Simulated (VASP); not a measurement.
Level of theory: PBE GGA, VASP's PBE PAW potentials (set 64) (plane waves; VASP).

VASP input:

**KPOINTS**
```
Regular mesh
0
gamma
 4 5 1
```

INCAR:
```
ALGO = Normal
DIPOL = 0.5 0.5 0.5
EDIFF = 1E-6
ENCUT = 400
GGA = PE
IDIPOL = 3
ISMEAR = 0
LASPH = .TRUE.
LCHARG = .FALSE.
LDIPOL = .TRUE.
LMAXMIX = 4
LORBIT = 11
LREAL = .FALSE.
LVHAR = .TRUE.
LWAVE = .FALSE.
NELM = 100
NELMIN = 4
PREC = Normal
SIGMA = 0.05
SYSTEM = ZnSe(110) slab
```

POSCAR:
```
ZnSe(110) slab
1
    5.7412593462     0.0000000000     0.0000000000
    0.0000000000     4.0596829613     0.0000000000
    0.0000000000     0.0000000000    31.4272506591
Zn Se
8 8
Direct
  0.9424665495   0.0000000000   0.7108679845
  0.5161508254   0.5000000000   0.6655893607
  0.0091808939   0.0000000000   0.5956732281
  0.5088923152   0.5000000000   0.5333753117
  0.0088923152   0.0000000000   0.4666246883
  0.5091808939   0.5000000000   0.4043267719
  0.0161508254   0.0000000000   0.3344106393
  0.4424665495   0.5000000000   0.2891320155
  0.2634035138   0.0000000000   0.6606589187
  0.7440689541   0.5000000000   0.7319074813
  0.2586328606   0.0000000000   0.5315313587
  0.7572040874   0.5000000000   0.5982069746
  0.2572040874   0.0000000000   0.4017930254
  0.7586328606   0.5000000000   0.4684686413
  0.2440689541   0.0000000000   0.2680925187
  0.7634035138   0.5000000000   0.3393410813
```

POTCAR, in this order: Zn Se (PBE.64 set). Program: vasp_std. Read from the step before: WAVECAR.

Output

**OSZICAR**
```
       N       E                     dE             d eps       ncg     rms          rms(c)
DAV:   1    -0.473280681403E+02   -0.47328E+02   -0.37905E-05  1958   0.185E-01    0.693E-03
DAV:   2    -0.473280588107E+02    0.93296E-05   -0.12583E-05  1478   0.905E-02    0.421E-03
DAV:   3    -0.473280565720E+02    0.22388E-05   -0.41484E-06  1370   0.328E-02    0.316E-03
DAV:   4    -0.473280570455E+02   -0.47357E-06   -0.68714E-06  1704   0.117E-02
   1 F= -.47328057E+02 E0= -.47328057E+02  d E =-.127564E-13
```

**OUTCAR**
```
------------------------ aborting loop because EDIFF is reached ----------------------------------------
  FORCE on cell =-STRESS in cart. coord.  units (eV):
  Direction    XX          YY          ZZ          XY          YZ          ZX
  --------------------------------------------------------------------------------------
  Total       -1.3453893     -2.0605859     -1.0465329      0.0000000      0.0000000      0.0000000
  in kB       -2.9427466     -4.5070837     -2.2890634      0.0000000      0.0000000      0.0000000
  external PRESSURE =      -3.2462979 kB  Pullay stress =       0.0000000 kB
  volume of cell :      732.50
      direct lattice vectors                 reciprocal lattice vectors
     5.741259346  0.000000000  0.000000000     0.174177814  0.000000000  0.000000000
     0.000000000  4.059682961  0.000000000     0.000000000  0.246324654  0.000000000
     0.000000000  0.000000000 31.427250659     0.000000000  0.000000000  0.031819519
 POSITION                                       TOTAL-FORCE (eV/Angst)
 -----------------------------------------------------------------------------------
      5.41094      0.00000     22.34063        -0.007454      0.000000     -0.002285
      2.96336      2.02984     20.91764        -0.013804      0.000000     -0.019021
      0.05271      0.00000     18.72037         0.000554      0.000000      0.014955
      2.92168      2.02984     16.76252         0.005395      0.000000     -0.000824
      0.05105      0.00000     14.66473         0.005395      0.000000      0.000824
      2.92334      2.02984     12.70688         0.000554      0.000000     -0.014955
      0.09273      0.00000     10.50961        -0.013804      0.000000      0.019021
      2.54032      2.02984      9.08662        -0.007454      0.000000      0.002285
      1.51227      0.00000     20.76269        -0.000280      0.000000     -0.011157
      4.27189      2.02984     23.00184         0.008631      0.000000     -0.017074
      1.48488      0.00000     16.70457         0.009199      0.000000      0.009954
      4.34731      2.02984     18.80000        -0.002242      0.000000     -0.013871
      1.47668      0.00000     12.62725        -0.002242      0.000000      0.013871
      4.35551      2.02984     14.72268         0.009199      0.000000     -0.009954
      1.40126      0.00000      8.42541         0.008631      0.000000      0.017074
      4.38290      2.02984     10.66456        -0.000280      0.000000      0.011157
 -----------------------------------------------------------------------------------
    total drift:                                0.052139     -0.000000     -0.000261
  FREE ENERGIE OF THE ION-ELECTRON SYSTEM (eV)
  ---------------------------------------------------
  free  energy   TOTEN  =       -47.3280570455 eV

  energy  without entropy=      -47.3280570455  energy(sigma->0) =      -47.32805705

 total charge

# of ion       s       p       d       tot
------------------------------------------
    1        0.569   0.382   9.773  10.723
    2        0.524   0.412   9.780  10.717
    3        0.525   0.414   9.781  10.719
    4        0.525   0.415   9.781  10.721
    5        0.525   0.415   9.781  10.721
    6        0.525   0.414   9.781  10.719
    7        0.524   0.412   9.780  10.717
    8        0.569   0.382   9.773  10.723
    9        1.439   2.406   0.027   3.872
   10        1.455   2.361   0.025   3.841
   11        1.438   2.407   0.027   3.872
   12        1.439   2.400   0.026   3.865
   13        1.439   2.400   0.026   3.865
   14        1.438   2.407   0.027   3.872
   15        1.455   2.361   0.025   3.841
   16        1.439   2.406   0.027   3.872
--------------------------------------------------
tot         15.827  22.394  78.441 116.662
```
(Selected blocks of OUTCAR.)

File OUTCAR:
```
 val. band max:       -2.0868410189   @ k =   0.0000   0.0000   0.0000

 cond. band min:      -0.5867427478   @ k =   0.0000   0.0000   0.0000


 Fermi energy:        -1.8347055611

 k-point     1 :       0.0000    0.0000    0.0000
  band No.  band energies     occupation
      1     -15.0254      2.00000
      2     -14.8709      2.00000
      3     -14.6598      2.00000
      4     -14.3798      2.00000
      5     -14.1856      2.00000
      6     -14.1234      2.00000
      7     -14.0017      2.00000
      8     -14.0009      2.00000
      9      -8.5257      2.00000
     10      -8.5245      2.00000
     11      -8.5203      2.00000
     12      -8.5199      2.00000
     13      -8.4745      2.00000
     14      -8.4635      2.00000
     15      -8.4537      2.00000
     16      -8.4256      2.00000
     17      -8.4177      2.00000
     18      -8.4116      2.00000
     19      -8.4022      2.00000
     20      -8.3870      2.00000
     21      -8.3830      2.00000
     22      -8.3610      2.00000
     23      -8.3449      2.00000
     24      -8.3367      2.00000
     25      -8.3124      2.00000
     26      -8.3015      2.00000
     27      -8.2735      2.00000
     28      -8.2615      2.00000
     29      -8.2504      2.00000
     30      -8.2457      2.00000
     31      -8.2231      2.00000
     32      -8.2213      2.00000
     33      -8.2098      2.00000
     34      -8.2087      2.00000
     35      -8.1681      2.00000
     36      -8.1587      2.00000
     37      -8.1576      2.00000
     38      -8.1544      2.00000
     39      -8.1482      2.00000
     40      -8.1445      2.00000
     41      -8.1259      2.00000
     42      -8.1189      2.00000
     43      -8.1005      2.00000
     44      -8.0965      2.00000
     45      -8.0744      2.00000
     46      -8.0006      2.00000
     47      -7.9477      2.00000
     48      -7.9300      2.00000
     49      -6.6218      2.00000
     50      -6.5243      2.00000
     51      -6.3000      2.00000
...
```

The cell is a thin slab with vacuum, built from ZnSe (zinc blende): (110) face.
